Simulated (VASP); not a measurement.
A convergence study with VASP on BP (zinc blende): one setting is varied, all else stays as given below, so the limit is that of these other settings.

```yaml
crystal:
  lattice:
    - [0.00000, 2.27000, 2.27000]
    - [2.27000, 0.00000, 2.27000]
    - [2.27000, 2.27000, 0.00000]
  atoms:
    - { symbol: B, position: [0.00000, 0.00000, 0.00000] }
    - { symbol: P, position: [0.25000, 0.25000, 0.25000] }
```

Calculation: PBEsol GGA, VASP's PBE PAW potentials (set 64) (plane waves; VASP). The tightest run used: 700 eV cut-off, 19×19×19 Γ-centred mesh, Gaussian smearing of 0.050 eV, potentials B P.

```
setting     E (eV/atom)  pressure (GPa)  irreducible k-points
----------  -----------  --------------  --------------------
1×1×1 mesh       4.2353          105.29                     1
2×2×2 mesh      -5.3679           13.48                     3
3×3×3 mesh      -6.5155            1.56                     4
4×4×4 mesh      -6.7481           -0.94                     8
```

Task: These are the cheaper rows. Estimate the results at 19×19×19 mesh, and how far the last row shown lies from them.

Result: 
| quantity | tightest run | last row shown is off by |
|---|---|---|
| E (eV/atom) | -6.8373 | 0.0891 |
| pressure (GPa) | -2.05 | 1.11 |

The compound is BP in the zinc blende structure. The cell was not relaxed at this level.
